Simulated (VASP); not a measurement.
All values below come from revPBE GGA, VASP's PBE PAW potentials (set 64) (plane waves; VASP 6.6.1).

The input files of a VASP run:

**KPOINTS**
```
Automatic mesh
0
Gamma
9 9 9
0 0 0
```

### POSCAR
```
AlN
1
    0.0000000000     2.1900000000     2.1900000000
    2.1900000000     0.0000000000     2.1900000000
    2.1900000000     2.1900000000     0.0000000000
Al N
1 1
Direct
  0.0000000000   0.0000000000   0.0000000000
  0.2500000000   0.2500000000   0.2500000000
```

**INCAR**
```
LASPH = T   ! aspherical one-centre terms
GGA = RE
LCHARG = F
ISIF = 3   ! ions, shape and volume
ISMEAR = 0   ! Gaussian
IBRION = 2
EDIFF = 1E-6
SYSTEM = AlN
SIGMA = 0.05   ! width (eV)
LREAL = F   ! projection in real space or not
ALGO = Normal   ! blocked Davidson
NELM = 100   ! most electronic steps
ENCUT = 520
EDIFFG = -0.01   ! ionic stop
LWAVE = F
PREC = Accurate
NSW = 60   ! most ionic steps
```

POTCAR, in this order: Al N (PBE.64 set). Program: vasp_std.

Output of the run:

### OSZICAR
```
       N       E                     dE             d eps       ncg     rms          rms(c)
DAV:   1     0.114894265368E+02    0.11489E+02   -0.41468E+03   560   0.835E+02
DAV:   2    -0.160360938789E+02   -0.27526E+02   -0.26910E+02   760   0.144E+02
DAV:   3    -0.165494830889E+02   -0.51339E+00   -0.51339E+00   632   0.259E+01
DAV:   4    -0.165510492541E+02   -0.15662E-02   -0.15662E-02   880   0.138E+00
DAV:   5    -0.165510514141E+02   -0.21600E-05   -0.21600E-05   624   0.395E-02    0.869E+00
DAV:   6    -0.142366383340E+02    0.23144E+01   -0.13110E+01   592   0.234E+01    0.306E+00
DAV:   7    -0.142356214705E+02    0.10169E-02   -0.11315E-01   592   0.344E+00    0.210E+00
DAV:   8    -0.142370447072E+02   -0.14232E-02   -0.22324E-02   616   0.201E+00    0.438E-01
DAV:   9    -0.142366964389E+02    0.34827E-03   -0.93725E-04   784   0.242E-01    0.226E-01
DAV:  10    -0.142368596965E+02   -0.16326E-03   -0.48216E-04   616   0.186E-01    0.434E-02
DAV:  11    -0.142368568336E+02    0.28629E-05   -0.21030E-05   696   0.340E-02    0.207E-02
DAV:  12    -0.142368571829E+02   -0.34929E-06   -0.30203E-06   584   0.165E-02
   1 F= -.14236857E+02 E0= -.14236857E+02  d E =-.142369E+02
       N       E                     dE             d eps       ncg     rms          rms(c)
DAV:   1    -0.142975162519E+02   -0.60659E-01   -0.14612E+00   560   0.109E+01    0.166E+00
DAV:   2    -0.142399872982E+02    0.57529E-01   -0.35053E-01   576   0.395E+00    0.378E-01
DAV:   3    -0.142395961278E+02    0.39117E-03   -0.38736E-03   648   0.680E-01    0.136E-01
DAV:   4    -0.142392867443E+02    0.30938E-03   -0.18447E-04   728   0.127E-01    0.567E-02
DAV:   5    -0.142392446687E+02    0.42076E-04   -0.44241E-05   576   0.621E-02    0.314E-02
DAV:   6    -0.142392441512E+02    0.51758E-06   -0.56864E-07   552   0.747E-03
   2 F= -.14239244E+02 E0= -.14239244E+02  d E =-.238697E-02
       N       E                     dE             d eps       ncg     rms          rms(c)
DAV:   1    -0.142586787097E+02   -0.19434E-01   -0.31955E-01   560   0.522E+00    0.775E-01
DAV:   2    -0.142462712919E+02    0.12407E-01   -0.72995E-02   576   0.181E+00    0.186E-01
DAV:   3    -0.142461783085E+02    0.92983E-04   -0.95848E-04   648   0.334E-01    0.650E-02
DAV:   4    -0.142461149955E+02    0.63313E-04   -0.37727E-05   728   0.577E-02    0.303E-02
DAV:   5    -0.142461067514E+02    0.82441E-05   -0.10524E-05   584   0.312E-02    0.149E-02
DAV:   6    -0.142461069859E+02   -0.23450E-06   -0.10457E-07   288   0.353E-03
   3 F= -.14246107E+02 E0= -.14246107E+02  d E =-.924980E-02
```

OUTCAR:
```
------------------------ aborting loop because EDIFF is reached ----------------------------------------
  FORCE on cell =-STRESS in cart. coord.  units (eV):
  Direction    XX          YY          ZZ          XY          YZ          ZX
  --------------------------------------------------------------------------------------
  Total       -0.0006129     -0.0006129     -0.0006129     -0.0000000     -0.0000000     -0.0000000
  in kB       -0.0455082     -0.0455082     -0.0455082     -0.0000000     -0.0000000     -0.0000000
  external PRESSURE =      -0.0455082 kB  Pullay stress =       0.0000000 kB
  volume of cell :       21.58
      direct lattice vectors                 reciprocal lattice vectors
     0.000000000  2.209664072  2.209664072    -0.226278739  0.226278739  0.226278739
     2.209664072 -0.000000000  2.209664072     0.226278739 -0.226278739  0.226278739
     2.209664072  2.209664072  0.000000000     0.226278739  0.226278739 -0.226278739
  FREE ENERGIE OF THE ION-ELECTRON SYSTEM (eV)
  ---------------------------------------------------
  free  energy   TOTEN  =       -14.2461069859 eV

  energy  without entropy=      -14.2461069859  energy(sigma->0) =      -14.24610699

 reached required accuracy - stopping structural energy minimisation
```
(Selected blocks of OUTCAR.)

CONTCAR:
```
AlN
   1.00000000000000
     0.0000000000000000    2.2096640720005167    2.2096640720005167
     2.2096640720005167   -0.0000000000000000    2.2096640720005167
     2.2096640720005167    2.2096640720005167    0.0000000000000000
  Al              N
     1     1
Direct
     0.0000000000000000    0.0000000000000000    0.0000000000000000
     0.2500000000000000    0.2500000000000000    0.2500000000000000
```

**OUTCAR**
```
 val. band max:        5.7293670443   @ k =   0.0000   0.0000   0.0000

 cond. band min:       9.2373887316   @ k =   0.4444   0.4444   0.0000


 Fermi energy:         5.9690859840

 k-point     1 :       0.0000    0.0000    0.0000
  band No.  band energies     occupation
      1      -9.0818      2.00000
      2       5.7294      2.00000
      3       5.7294      2.00000
      4       5.7294      2.00000
      5       9.6464      0.00000
      6      18.0306      0.00000
      7      18.0306      0.00000
      8      18.0306      0.00000

 k-point     2 :       0.1111    0.0000    0.0000
  band No.  band energies     occupation
      1      -8.9104      2.00000
      2       4.7634      2.00000
      3       5.6673      2.00000
      4       5.6673      2.00000
      5      10.4419      0.00000
      6      17.5671      0.00000
      7      18.1800      0.00000
      8      18.1800      0.00000

 k-point     3 :       0.2222    0.0000    0.0000
  band No.  band energies     occupation
      1      -8.4307      2.00000
      2       2.9829      2.00000
      3       5.5191      2.00000
      4       5.5191      2.00000
      5      11.6745      0.00000
      6      16.6768      0.00000
      7      18.0055      0.00000
      8      18.0055      0.00000

 k-point     4 :       0.3333    0.0000    0.0000
  band No.  band energies     occupation
      1      -7.7733      2.00000
      2       1.2895      2.00000
      3       5.3641      2.00000
      4       5.3641      2.00000
      5      12.4893      0.00000
      6      15.9104      0.00000
      7      17.2749      0.00000
      8      17.2749      0.00000

 k-point     5 :       0.4444    0.0000    0.0000
  band No.  band energies     occupation
      1      -7.2393      2.00000
      2       0.1999      2.00000
      3       5.2697      2.00000
      4       5.2697      2.00000
      5      12.8250      0.00000
      6      15.4614      0.00000
      7      16.7783      0.00000
...
```

Energy and stress use the plane-wave basis of the starting cell. The band edges are the extremes on the k-mesh only. The 9 × 9 × 9 mesh misses X, where zinc blende AlN has its conduction band minimum, so the printed minimum lies too high and the gap read from it is too wide.

The compound is AlN in the zinc blende structure, a metastable form; wurtzite is the usual one. This run relaxes it. Symmetry was kept, so distortions that lower it aren't found.
